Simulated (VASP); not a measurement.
# LaP (Pm-3m) in VASP: notebook

LaP is run at these levels: PBEsol; tasks: single point, relaxation of cell and atoms.

All numbers are computed with VASP 6.6.1; they aren't measurements. Logs are shortened: lines on timing, memory, paths and dates and some standing lists are left out, and cuts for length are marked.

## 1. The cell of the first run

Symmetry: Pm-3m, No. 221, cubic system. The conventional cell has a = 3.257 Å, b = 3.257 Å, c = 3.257 Å, α = 90.00°, β = 90.00°, γ = 90.00°. La (site symmetry m-3m) has 8 P at 2.82 Å and 6 La at 3.26 Å within 3.7 Å. P (site symmetry m-3m) has 8 La at 2.82 Å and 6 P at 3.26 Å within 3.7 Å.

## 2. Single point, PBEsol

The input, INCAR:

```
SYSTEM = LaP
PREC = Accurate
ENCUT = 500
EDIFF = 1E-6
ISMEAR = 0
SIGMA = 0.1
LREAL = .False.
LASPH = .True.
NELM = 200
ALGO = Normal
ISIF = 2
LWAVE = .False.
LCHARG = .False.
GGA = PS
NBANDS = 15
GGA_COMPAT = .False.
LMAXMIX = 6
```

The input, KPOINTS:

```
Automatic mesh
0
Gamma
  12 12 12
  0 0 0
```

The input, POSCAR:

```
LaP
1.0
    3.2567490426      0.0000000000      0.0000000000
    0.0000000000      3.2567490426      0.0000000000
    0.0000000000      0.0000000000      3.2567490426
La P
1 1
Direct
    0.0000000000      0.0000000000      0.0000000000
    0.5000000000      0.5000000000      0.5000000000
```

Potentials or basis: VASP PAW PBE potentials, release 64 (La, P).

Command:

```bash
cat potpaw_PBE.64/La/POTCAR potpaw_PBE.64/P/POTCAR > POTCAR
mpirun -np 1 vasp_std > vasp.out
```

OUTCAR:

```text
SYSTEM = LaP
   PREC = Accurate
   ENCUT = 500
   EDIFF = 1E-6
   ISMEAR = 0
   LREAL = .False.
   LASPH = .True.
   NELM = 200
   ISIF = 2
   GGA = PS

 ion  position               nearest neighbor table
   1  0.000  0.000  0.000-   2 2.82   2 2.82   2 2.82   2 2.82   2 2.82   2 2.82   2 2.82   2 2.82

   2  0.500  0.500  0.500-   1 2.82   1 2.82   1 2.82   1 2.82   1 2.82   1 2.82   1 2.82   1 2.82

  LATTYP: Found a simple cubic cell.
 ALAT       =     3.2567490426

  Lattice vectors:

 A1 = (   3.2567490426,   0.0000000000,   0.0000000000)
 A2 = (   0.0000000000,   3.2567490426,   0.0000000000)
 A3 = (   0.0000000000,   0.0000000000,   3.2567490426)

Analysis of symmetry for initial positions (statically):
=====================================================================
 Subroutine PRICEL returns:
 Original cell was already a primitive cell.

 Routine SETGRP: Setting up the symmetry group for a
 simple cubic supercell.

 Subroutine GETGRP returns: Found 48 space group operations
 (whereof 48 operations were pure point group operations)
 out of a pool of 48 trial point group operations.

The static configuration has the point symmetry O_h .

Analysis of symmetry for dynamics (positions and initial velocities):
=====================================================================
 Subroutine PRICEL returns:
 Original cell was already a primitive cell.

 Routine SETGRP: Setting up the symmetry group for a
 simple cubic supercell.

 Subroutine GETGRP returns: Found 48 space group operations
 (whereof 48 operations were pure point group operations)
 out of a pool of 48 trial point group operations.

The dynamic configuration has the point symmetry O_h .

 Subroutine INISYM returns: Found 48 space group operations
 (whereof 48 operations are pure point group operations),
 and found     1 'primitive' translations

----------------------------------------------------------------------------------------

                                     Primitive cell

  volume of cell :      34.5424

  direct lattice vectors                    reciprocal lattice vectors
     3.256749043  0.000000000  0.000000000     0.307054669  0.000000000  0.000000000
     0.000000000  3.256749043  0.000000000     0.000000000  0.307054669  0.000000000
     0.000000000  0.000000000  3.256749043     0.000000000  0.000000000  0.307054669

  length of vectors
     3.256749043  3.256749043  3.256749043     0.307054669  0.307054669  0.307054669

  position of ions in fractional coordinates (direct lattice)
     0.000000000  0.000000000  0.000000000
     0.500000000  0.500000000  0.500000000

  ion indices of the primitive-cell ions
   primitive index   ion index
                 1           1
                 2           2

----------------------------------------------------------------------------------------

 KPOINTS: Automatic mesh

Automatic generation of k-mesh.
 Grid dimensions read from file:
 generate k-points for:   12   12   12

 Generating k-lattice:

  Cartesian coordinates                     Fractional coordinates (reciprocal lattice)
     0.025587889  0.000000000  0.000000000     0.083333333  0.000000000  0.000000000
     0.000000000  0.025587889  0.000000000     0.000000000  0.083333333  0.000000000
     0.000000000  0.000000000  0.025587889     0.000000000  0.000000000  0.083333333

  Length of vectors
     0.025587889  0.025587889  0.025587889

  Shift w.r.t. Gamma in fractional coordinates (k-lattice)
     0.000000000  0.000000000  0.000000000

 Subroutine IBZKPT returns following result:
 ===========================================

 Found     84 irreducible k-points:

 Following reciprocal coordinates:
            Coordinates               Weight
  0.000000  0.000000  0.000000      1.000000
  0.083333  0.000000  0.000000      6.000000
  0.166667  0.000000  0.000000      6.000000
  0.250000  0.000000  0.000000      6.000000
  0.333333  0.000000  0.000000      6.000000
  0.416667  0.000000  0.000000      6.000000
[... 16 lines left out ...]
  0.333333  0.333333  0.000000     12.000000
  0.416667  0.333333  0.000000     24.000000
 [... further k-points ...]
   k-points           NKPTS =     84   k-points in BZ     NKDIM =     84   number of bands    NBANDS=     15
   number of dos      NEDOS =    301   number of ions     NIONS =      2
   total plane-waves  NPLWV =  13824
   dimension x,y,z NGX =    24 NGY =   24 NGZ =   24
   dimension x,y,z NGXF=    48 NGYF=   48 NGZF=   48
   ions per type =               1   1
   NGX,Y,Z   is equivalent  to a cutoff of  12.25, 12.25, 12.25 a.u.
   NGXF,Y,Z  is equivalent  to a cutoff of  24.50, 24.50, 24.50 a.u.
 SYSTEM =  LaP
   PREC   = accura    normal or accurate (medium, high low for compatibility)
   ISTART =      0    job   : 0-new  1-cont  2-samecut
   ICHARG =      2    charge: 1-file 2-atom 10-const
   ISPIN  =      1    spin polarized calculation?
   LNONCOLLINEAR =      F non collinear calculations
   LSORBIT =      F    spin-orbit coupling
   LASPH  =      T    aspherical Exc in radial PAW
   ENCUT  =  500.0 eV  36.75 Ry    6.06 a.u.   5.94  5.94  5.94*2*pi/ulx,y,z
   NELM   =    200;   NELMIN=  2; NELMDL= -5     # of ELM steps
   EDIFF  = 0.1E-05   stopping-criterion for ELM
   LREAL  =      F    real-space projection
   EDIFFG = 0.1E-04   stopping-criterion for IOM
   NSW    =      0    number of steps for IOM
   IBRION =     -1    ionic relax: 0-MD 1-quasi-New 2-CG
   NFREE  =      0    steps in history (QN), initial steepest desc. (CG)
   ISIF   =      2    stress and relaxation
   ISYM   =      2    0-nonsym 1-usesym 2-fastsym
   POTIM  = 0.5000    time-step for ionic-motion
   TEBEG  =    0.0;   TEEND  =   0.0 temperature during run
   PSTRESS=    0.0 pullay stress
   NELECT =      16.0000    total number of electrons
   NUPDOWN=      -1.0000    fix difference up-down
   EMIN   =  10.00;   EMAX   =-10.00  energy-range for DOS
   EFERMI =   0.00;   METHOD = LEGACY
   ISMEAR =     0;   SIGMA  =   0.10  broadening in eV -4-tet -1-fermi 0-gaus
   EFERMI_NEDOS =   21; number of points for ismear=-14 and -15
   IALGO  =     38    algorithm
   IMIX   =      4    mixing-type and parameters
     AMIX     =   0.40;   BMIX     =  1.00
     AMIX_MAG =   1.60;   BMIX_MAG =  1.00
  volume/ion in A,a.u.               =      17.27       116.55
  Fermi-wavevector in a.u.,A,eV,Ry     =   1.266671  2.393661 21.829945  1.604456
  Thomas-Fermi vector in A             =   2.399860
   LORBIT       =      0    0 simple, 1 ext, 2 COOP (PROOUT), +10 PAW based schemes
   GGA     = PS    functional components
   LHFCALC =     F    Hartree Fock is set to
   AEXX    =    0.0000 exact exchange contribution
   IVDW    =     0    specifies the selected vdW correction
   LEPSILON=     F    determine dielectric tensor
   LRPA    =     F    only Hartree local field effects (RPA)
 non-spin polarized calculation
 Gauss-broadening in eV      SIGMA  =   0.10
  energy-cutoff  :      500.00
  volume of cell :       34.54
 maximum number of plane-waves:       912
 NGX is ok and might be reduce to    24
   NGX = 11   NGY = 11   NGZ = 11

 number of electron      16.0000000 magnetization

 Free energy of the ion-electron system (eV)
  ---------------------------------------------------
  ext. energy  EPLUGINS =         0.00000000
  ---------------------------------------------------
  free energy    TOTEN  =       -12.40576557 eV

  energy without entropy =      -12.39938935  energy(sigma->0) =      -12.40257746

 E-fermi :  12.4429     XC(G=0): -12.0518

 val. band max:       12.4398361151   @ k =   0.5000   0.3333   0.0833
 cond. band min:      12.4484192274   @ k =   0.4167   0.1667   0.1667
 fundamental gap:      0.0085831122
 Fermi energy:        12.4428630286

 k-point     1 :       0.0000    0.0000    0.0000
  band No.  band energies     occupation
      1     -19.4526      2.00000
      2      -2.2437      2.00000
      3      -2.2437      2.00000
      4      -2.2437      2.00000
      5       1.5424      2.00000
      6      10.6417      2.00000
      7      10.6417      2.00000
      8      13.2792      0.00000
      9      13.2792      0.00000
     10      13.2792      0.00000
     11      15.9318      0.00000
     12      15.9318      0.00000
     13      15.9318      0.00000
     14      16.5862      0.00000
     15      17.6726      0.00000

 k-point     2 :       0.0833    0.0000    0.0000
  band No.  band energies     occupation
      1     -19.4292      2.00000
      2      -2.5719      2.00000
      3      -2.2192      2.00000
      4      -2.2192      2.00000
      5       1.8170      2.00000
      6      10.7136      2.00000
      7      10.7741      2.00000
      8      13.1159      0.00000
      9      13.1323      0.00000
     10      13.1323      0.00000
     11      15.8677      0.00000
     12      15.9119      0.00000
     13      15.9119      0.00000
     14      16.5468      0.00000
     15      17.3904      0.00000

 k-point     3 :       0.1667    0.0000    0.0000
  band No.  band energies     occupation
      1     -19.3642      2.00000
      2      -3.3083      2.00000
      3      -2.1512      2.00000
      4      -2.1512      2.00000
      5       2.4340      2.00000
      6      10.7200      2.00000
      7      10.9256      2.00000
      8      12.7265      0.00006
      9      12.7265      0.00006
     10      13.1769      0.00000
     11      15.6694      0.00000
     12      15.8776      0.00000
     13      15.8776      0.00000
     14      16.4516      0.00000
     15      17.0758      0.00000

 k-point     4 :       0.2500    0.0000    0.0000
  band No.  band energies     occupation
      1     -19.2727      2.00000
      2      -4.1138      2.00000
      3      -2.0558      2.00000
      4      -2.0558      2.00000
      5       3.1566      2.00000
      6       9.9691      2.00000
      7      11.2650      2.00000
      8      12.1824      1.99977
      9      12.1824      1.99977
     10      14.0433      0.00000
     11      15.3279      0.00000
     12      15.8711      0.00000
     13      15.8711      0.00000
     14      16.3422      0.00000
     15      16.9184      0.00000
[... 307 lines left out ...]
 k-point    22 :       0.5000    0.2500    0.0000
  band No.  band energies     occupation
      1     -18.9169      2.00000
      2      -4.9728      2.00000
      3      -3.2963      2.00000
      4      -1.7020      2.00000
      5       3.5191      2.00000
      6       9.2092      2.00000
      7      10.7093      2.00000
      8      11.7806      2.00000
      9      13.6795      0.00000
     10      15.4009      0.00000
     11      15.6617      0.00000
     12      15.8676      0.00000
     13      15.9166      0.00000
     14      15.9257      0.00000
     15      16.7086      0.00000

 k-point    23 :       0.3333    0.3333    0.0000
  band No.  band energies     occupation
      1     -18.9224      2.00000
      2      -4.3190      2.00000
      3      -3.9831      2.00000
      4      -1.7098      2.00000
      5       3.3040      2.00000
      6       9.2630      2.00000
      7      11.2623      2.00000
      8      12.1211      1.99999
      9      13.7639      0.00000
     10      15.2739      0.00000
     11      15.3533      0.00000
     12      15.5344      0.00000
     13      15.9630      0.00000
     14      16.4083      0.00000
     15      16.4893      0.00000

 k-point    24 :       0.4167    0.3333    0.0000
  band No.  band energies     occupation
      1     -18.8562      2.00000
      2      -4.5892      2.00000
      3      -3.9508      2.00000
      4      -1.6463      2.00000
      5       2.9738      2.00000
      6       9.6729      2.00000
      7      11.0410      2.00000
      8      12.1885      1.99968
      9      13.6254      0.00000
     10      15.2596      0.00000
     11      15.5542      0.00000
     12      15.7511      0.00000
     13      15.8687      0.00000
     14      16.3749      0.00000
     15      16.6079      0.00000

 [... further k-points ...]
[... 5 lines left out ...]
  --------------------------------------------------------------------------------------
  -------------------------------------------------------------------------------------
  Total        8.6275248      8.6275248      8.6275248      0.0000000     -0.0000000     -0.0000000
  in kB      400.1694378    400.1694378    400.1694378      0.0000000     -0.0000000     -0.0000000
  external PRESSURE =     400.1694378 kB  Pullay stress =       0.0000000 kB

 VOLUME and BASIS-vectors are now :
 -----------------------------------------------------------------------------
  energy-cutoff  :      500.00
  volume of cell :       34.54
      direct lattice vectors                 reciprocal lattice vectors
     3.256749043  0.000000000  0.000000000     0.307054669  0.000000000  0.000000000
     0.000000000  3.256749043  0.000000000     0.000000000  0.307054669  0.000000000
     0.000000000  0.000000000  3.256749043     0.000000000  0.000000000  0.307054669

 POSITION                                       TOTAL-FORCE (eV/Angst)
 -----------------------------------------------------------------------------------
      0.00000      0.00000      0.00000         0.000000      0.000000      0.000000
      1.62837      1.62837      1.62837         0.000000      0.000000      0.000000
 -----------------------------------------------------------------------------------
    total drift:                               -0.000000      0.000000     -0.000000

  FREE ENERGIE OF THE ION-ELECTRON SYSTEM (eV)
  ---------------------------------------------------
  free  energy   TOTEN  =       -12.4057655718 eV

  energy  without entropy=      -12.3993893534  energy(sigma->0) =      -12.40257746
```

It took 16 s on 1 thread of Intel Xeon 8481C, shared host; peak memory 0.18 GiB.

Results:

```
Free energy            : -12.4058 eV
Pressure               : 40.0 GPa
Band gap on the k mesh : zero (bands 8 and 9 overlap by 1.58 eV)
```

Caveat: the cell stands under pressure; the PAW data sets were made with another functional, which shifts forces and pressure a little; spin-orbit coupling is left out, which moves the levels of the heavy elements.

## 3. Single point, PBEsol

This run uses another cell than the first one, of 18.19 Å³/atom.

The input, INCAR:

```
ALGO = Normal
EDIFF = 1E-6
ENCUT = 500
GGA = PS
GGA_COMPAT = False
ISIF = 2
ISMEAR = 0
LASPH = True
LCHARG = False
LMAXMIX = 6
LREAL = False
LWAVE = False
NBANDS = 15
NELM = 200
PREC = Accurate
SIGMA = 0.1
```

The input, KPOINTS:

```
k-points
0
Gamma
  12 12 12
```

The input, POSCAR:

```
LaP
1.0
    3.3137138762      0.0000000000      0.0000000000
    0.0000000000      3.3137138762      0.0000000000
    0.0000000000      0.0000000000      3.3137138762
La P
1 1
Direct
    0.0000000000      0.0000000000      0.0000000000
    0.5000000000      0.5000000000      0.5000000000
```

Potentials or basis: VASP PAW PBE potentials, release 64 (La, P).

Command:

```bash
cat potpaw_PBE.64/La/POTCAR potpaw_PBE.64/P/POTCAR > POTCAR
mpirun -np 1 vasp_std > vasp.out
```

OUTCAR:

```text
EDIFF = 1E-6
   ENCUT = 500
   GGA = PS
   ISIF = 2
   ISMEAR = 0
   LASPH = True
   LREAL = False
   NELM = 200
   PREC = Accurate

 ion  position               nearest neighbor table
   1  0.000  0.000  0.000-   2 2.87   2 2.87   2 2.87   2 2.87   2 2.87   2 2.87   2 2.87   2 2.87

   2  0.500  0.500  0.500-   1 2.87   1 2.87   1 2.87   1 2.87   1 2.87   1 2.87   1 2.87   1 2.87

  LATTYP: Found a simple cubic cell.
 ALAT       =     3.3137138762

  Lattice vectors:

 A1 = (   3.3137138762,   0.0000000000,   0.0000000000)
[... 610 lines left out ...]
     11      14.6900      0.00000
     12      14.9284      0.00000
     13      14.9650      0.00000
     14      15.4497      0.00000
     15      15.6593      0.00000

 [... further k-points ...]
[... 5 lines left out ...]
  --------------------------------------------------------------------------------------
  -------------------------------------------------------------------------------------
  Total        6.8141455      6.8141455      6.8141455      0.0000000     -0.0000000      0.0000000
  in kB      300.0384852    300.0384852    300.0384852      0.0000000     -0.0000000      0.0000000
  external PRESSURE =     300.0384852 kB  Pullay stress =       0.0000000 kB

 VOLUME and BASIS-vectors are now :
 -----------------------------------------------------------------------------
  energy-cutoff  :      500.00
  volume of cell :       36.39
      direct lattice vectors                 reciprocal lattice vectors
     3.313713876  0.000000000  0.000000000     0.301776206  0.000000000  0.000000000
     0.000000000  3.313713876  0.000000000     0.000000000  0.301776206  0.000000000
     0.000000000  0.000000000  3.313713876     0.000000000  0.000000000  0.301776206

 POSITION                                       TOTAL-FORCE (eV/Angst)
 -----------------------------------------------------------------------------------
      0.00000      0.00000      0.00000         0.000000      0.000000      0.000000
      1.65686      1.65686      1.65686         0.000000      0.000000      0.000000
 -----------------------------------------------------------------------------------
    total drift:                               -0.000000      0.000000     -0.000000

  FREE ENERGIE OF THE ION-ELECTRON SYSTEM (eV)
  ---------------------------------------------------
  free  energy   TOTEN  =       -12.8073272308 eV

  energy  without entropy=      -12.8010302381  energy(sigma->0) =      -12.80417873
```

OSZICAR:

```text
N       E                     dE             d eps       ncg     rms          rms(c)
DAV:   1     0.106803245758E+03    0.10680E+03   -0.57718E+03  2712   0.150E+03
DAV:   2    -0.244828354471E+01   -0.10925E+03   -0.97395E+02  2939   0.218E+02
DAV:   3    -0.125312180255E+02   -0.10083E+02   -0.96137E+01  3809   0.876E+01
DAV:   4    -0.129936683291E+02   -0.46245E+00   -0.45443E+00  4046   0.157E+01
DAV:   5    -0.130166459639E+02   -0.22978E-01   -0.22970E-01  3758   0.293E+00    0.610E+00
DAV:   6    -0.128435395428E+02    0.17311E+00   -0.44507E-01  4260   0.432E+00    0.377E+00
DAV:   7    -0.128132756502E+02    0.30264E-01   -0.23630E-02  4029   0.152E+00    0.168E+00
DAV:   8    -0.128073723656E+02    0.59033E-02   -0.58534E-03  4107   0.859E-01    0.184E-01
DAV:   9    -0.128072950178E+02    0.77348E-04   -0.90310E-04  4123   0.392E-01    0.515E-02
DAV:  10    -0.128073099481E+02   -0.14930E-04   -0.93835E-05  4168   0.112E-01    0.315E-02
DAV:  11    -0.128073262346E+02   -0.16286E-04   -0.58141E-05  3312   0.536E-02    0.677E-03
DAV:  12    -0.128073272308E+02   -0.99617E-06   -0.69223E-06  4382   0.213E-02
   1 F= -.12807327E+02 E0= -.12804179E+02  d E =-.629699E-02
```

stdout:

```text
POSCAR found type information on POSCAR LaP
 POSCAR found :  2 types and       2 ions
 scaLAPACK will be used
 -----------------------------------------------------------------------------
|                                                                             |
|                                                                             |
|     You enforced a specific xc type in the INCAR file but a different       |
|     I HOPE YOU KNOW WHAT YOU ARE DOING!                                     |
|                                                                             |
 -----------------------------------------------------------------------------

 LDA part: xc-table for (Slater+PW92), standard interpolation
 POSCAR, INCAR and KPOINTS ok, starting setup
 FFT: planning ... GRIDC
 FFT: planning ... GRID_SOFT
 FFT: planning ... GRID
 WAVECAR not read
 entering main loop
```

Run time: 17 s. Hardware: 1 thread of Intel Xeon 8481C, shared host; peak memory 0.19 GiB.

What came out:

```
Free energy            : -12.8073 eV
Pressure               : 30.0 GPa
Band gap on the k mesh : zero (bands 8 and 9 overlap by 1.33 eV)
```

Levels at points of the mesh, in eV from the Fermi level:
```tsv
k point	band 5	band 6	band 7	band 8	band 9	band 10	band 11	band 12
(0.00, 0.00, 0.00)	-10.80	-1.62	-1.62	0.71	0.71	0.71	3.33	3.33
(0.50, 0.00, 0.00)	-7.75	-4.70	-1.19	-1.19	0.01	1.74	3.20	3.33
(0.50, 0.50, 0.00)	-10.05	-1.50	-1.50	0.17	0.40	2.53	2.53	3.40
(0.50, 0.50, 0.50)	-8.14	-5.32	-5.32	-5.32	3.53	3.53	3.53	4.01
```

Caveat: the cell stands under pressure; the PAW data sets were made with another functional, which shifts forces and pressure a little; spin-orbit coupling is left out, which moves the levels of the heavy elements.

(Continued in part 2 of 2.)
